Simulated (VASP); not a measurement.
Given:

```
EuGe
1.0
    2.32269    -5.59295     0.00000
    2.32269     5.59295     0.00000
    0.00000     0.00000     4.06519
Eu Ge
2 2
Direct
  0.13956   0.86044   0.75000
  0.86044   0.13956   0.25000
  0.42794   0.57206   0.75000
  0.57206   0.42794   0.25000
```

Calculation: PBE GGA, VASP's PBE PAW potentials (set 64) (plane waves; VASP). Run with 400 eV cut-off, 6×6×6 Γ-centred mesh, first-order Methfessel-Paxton smearing of 0.10 eV, potentials Eu_2 Ge_d.

The 4f electrons are frozen in the core of the lanthanide potential, so 4f levels, which can set the real gap, and their magnetism are missing. The run has a spin-polarised start.

### Question
Which forces act on the atoms, in eV/Å?

### Answer

| atom | Fx | Fy | Fz |
|---|---|---|---|
| Eu1 | 0.000 | 0.209 | 0.000 |
| Eu2 | 0.000 | -0.209 | 0.000 |
| Ge3 | 0.000 | -0.022 | 0.000 |
| Ge4 | 0.000 | 0.022 | 0.000 |

### Question
Give the stress tensor in GPa (positive for a compressed cell).

### Answer

```
-1.07   0.00   0.00
 0.00  -1.24   0.00
 0.00   0.00   0.40
```
The pressure is its mean diagonal, -0.64 GPa.

The structure comes from a computed database's EuGe entry (Cmcm); how it stands against other phases isn't given here. The cell was not relaxed at this level.
